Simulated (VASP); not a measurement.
Calculation: PBE GGA, VASP's PBE PAW potentials (set 64) (plane waves; VASP).

VASP input:

**KPOINTS**
```
Automatic mesh
0
gamma
8 8 8
0 0 0
```

**POSCAR**
```
TlCl
1
    3.3643238535     0.0000000000    -0.0000000000
    0.0000000000     3.3643238535     0.0000000000
    0.0000000000     0.0000000000     3.3643238535
Tl Cl
1 1
Direct
  0.0000000000   0.0000000000   0.0000000000
  0.5000000000   0.5000000000   0.5000000000
```

### INCAR
```
SYSTEM = TlCl
PREC = Accurate
ENCUT = 500
EDIFF = 1E-6
NELM = 100
ALGO = Normal
LREAL = .FALSE.
LASPH = .TRUE.
ISMEAR = 0
SIGMA = 0.05
GGA = PE
LMAXMIX = 4
LWAVE = .FALSE.
LCHARG = .FALSE.
IBRION = 2
ISIF = 3
NSW = 40
EDIFFG = -0.02
PSTRESS = 300
```

POTCAR, in this order: Tl_d Cl (PBE.64 set). Program: vasp_std.

Output of the run:

OSZICAR:
```
       N       E                     dE             d eps       ncg     rms          rms(c)
DAV:   1     0.998563307111E+02    0.99856E+02   -0.10505E+04  1036   0.129E+03
DAV:   2    -0.200908000489E+01   -0.10187E+03   -0.10001E+03  1250   0.273E+02
DAV:   3    -0.492483309249E+01   -0.29158E+01   -0.29131E+01  1088   0.433E+01
DAV:   4    -0.494376094919E+01   -0.18928E-01   -0.18927E-01  1220   0.409E+00
DAV:   5    -0.494398179872E+01   -0.22085E-03   -0.22085E-03  1136   0.415E-01    0.892E+00
DAV:   6    -0.474418053678E+01    0.19980E+00   -0.40342E-01  1052   0.507E+00    0.552E+00
DAV:   7    -0.473325485733E+01    0.10926E-01   -0.11963E-01  1106   0.240E+00    0.195E+00
DAV:   8    -0.473225686660E+01    0.99799E-03   -0.16045E-02  1052   0.114E+00    0.151E-01
DAV:   9    -0.473217085685E+01    0.86010E-04   -0.76721E-04  1124   0.270E-01    0.512E-02
DAV:  10    -0.473219414440E+01   -0.23288E-04   -0.22948E-04  1108   0.128E-01    0.250E-02
DAV:  11    -0.473219315408E+01    0.99032E-06   -0.28558E-05  1076   0.485E-02    0.140E-02
DAV:  12    -0.473219417655E+01   -0.10225E-05   -0.33512E-06  1060   0.186E-02    0.256E-03
DAV:  13    -0.473219417678E+01   -0.23238E-09   -0.19418E-07   544   0.490E-03
   1 F= 0.23980443E+01 E0= 0.23980454E+01  d E =0.239804E+01
```

OUTCAR:
```
------------------------ aborting loop because EDIFF is reached ----------------------------------------
  FORCE on cell =-STRESS in cart. coord.  units (eV):
  Direction    XX          YY          ZZ          XY          YZ          ZX
  --------------------------------------------------------------------------------------
  Total        7.1399405      7.1399405      7.1399405     -0.0000000     -0.0000000      0.0000000
  in kB      300.4082053    300.4082053    300.4082053     -0.0000000     -0.0000000      0.0000000
  external PRESSURE =       0.4082053 kB  Pullay stress =     300.0000000 kB
  volume of cell :       38.08
      direct lattice vectors                 reciprocal lattice vectors
     3.364323854  0.000000000  0.000000000     0.297236545  0.000000000  0.000000000
     0.000000000  3.364323854  0.000000000     0.000000000  0.297236545  0.000000000
     0.000000000  0.000000000  3.364323854     0.000000000  0.000000000  0.297236545
  FREE ENERGIE OF THE ION-ELECTRON SYSTEM (eV)
  ---------------------------------------------------
  free  energy   TOTEN  =        -4.7321941768 eV

  energy  without entropy=       -4.7321919787  energy(sigma->0) =       -4.73219308
  enthalpy is  TOTEN    =         2.3980443212 eV   P V=        7.1302384979

 reached required accuracy - stopping structural energy minimisation
```
(Selected blocks of OUTCAR.)

The compound is TlCl in the CsCl type structure. It was relaxed first under an external pressure of 30 GPa.
